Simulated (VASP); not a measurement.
Here is the system:

```yaml
crystal:
  lattice:
    - [4.53559, 0.00000, 0.00000]
    - [0.00000, 10.48049, 0.00000]
    - [-4.43717, 0.00000, 12.17416]
  atoms:
    - { symbol: As, position: [0.38035, 0.19738, 0.26337] }
    - { symbol: As, position: [0.61965, 0.80262, 0.73663] }
    - { symbol: As, position: [0.61965, 0.69738, 0.23663] }
    - { symbol: As, position: [0.38035, 0.30262, 0.76337] }
    - { symbol: As, position: [0.10885, 0.32190, 0.48494] }
    - { symbol: As, position: [0.89115, 0.67810, 0.51506] }
    - { symbol: As, position: [0.89115, 0.82190, 0.01506] }
    - { symbol: As, position: [0.10885, 0.17810, 0.98494] }
    - { symbol: Se, position: [0.86891, 0.12425, 0.40090] }
    - { symbol: Se, position: [0.13109, 0.87575, 0.59910] }
    - { symbol: Se, position: [0.13109, 0.62425, 0.09910] }
    - { symbol: Se, position: [0.86891, 0.37575, 0.90090] }
    - { symbol: Se, position: [0.31430, 0.40038, 0.34418] }
    - { symbol: Se, position: [0.68570, 0.59962, 0.65582] }
    - { symbol: Se, position: [0.68570, 0.90038, 0.15582] }
    - { symbol: Se, position: [0.31430, 0.09962, 0.84418] }
    - { symbol: Se, position: [0.54863, 0.29359, 0.11957] }
    - { symbol: Se, position: [0.45137, 0.70641, 0.88043] }
    - { symbol: Se, position: [0.45137, 0.79359, 0.38043] }
    - { symbol: Se, position: [0.54863, 0.20641, 0.61957] }
```

Method: revPBE GGA, VASP's PBE PAW potentials (set 64) (plane waves; VASP 6.6.1). Run with LREAL = Auto, 300 eV cut-off, 3×2×1 Γ-centred mesh, Gaussian smearing of 0.050 eV, potentials As Se.

Q: Which forces act on the atoms, in eV/Å?

A: 
| atom | Fx | Fy | Fz |
|---|---|---|---|
| As1 | -0.079 | -0.002 | -0.098 |
| As2 | 0.079 | 0.002 | 0.098 |
| As3 | 0.079 | -0.002 | 0.098 |
| As4 | -0.079 | 0.002 | -0.098 |
| As5 | -0.117 | 0.063 | -0.070 |
| As6 | 0.117 | -0.063 | 0.070 |
| As7 | 0.117 | 0.063 | 0.070 |
| As8 | -0.117 | -0.063 | -0.070 |
| Se9 | 0.131 | -0.029 | 0.087 |
| Se10 | -0.131 | 0.029 | -0.087 |
| Se11 | -0.131 | -0.029 | -0.087 |
| Se12 | 0.131 | 0.029 | 0.087 |
| Se13 | 0.029 | 0.079 | -0.012 |
| Se14 | -0.029 | -0.079 | 0.012 |
| Se15 | -0.029 | 0.079 | 0.012 |
| Se16 | 0.029 | -0.079 | -0.012 |
| Se17 | 0.030 | 0.048 | 0.118 |
| Se18 | -0.030 | -0.048 | -0.118 |
| Se19 | -0.030 | 0.048 | -0.118 |
| Se20 | 0.030 | -0.048 | 0.118 |

Q: Give the stress tensor in GPa (positive for a compressed cell).

A: 
```
1.32  0.00  0.10
0.00  1.64  0.00
0.10  0.00  0.86
```
The pressure is its mean diagonal, 1.27 GPa.

The structure comes from a computed database's As2Se3 entry, a phase known from measurement. The cell was not relaxed at this level. The k-mesh is coarse (spacing up to 0.52 per Å, 2π included), so the numbers may not be converged in it.
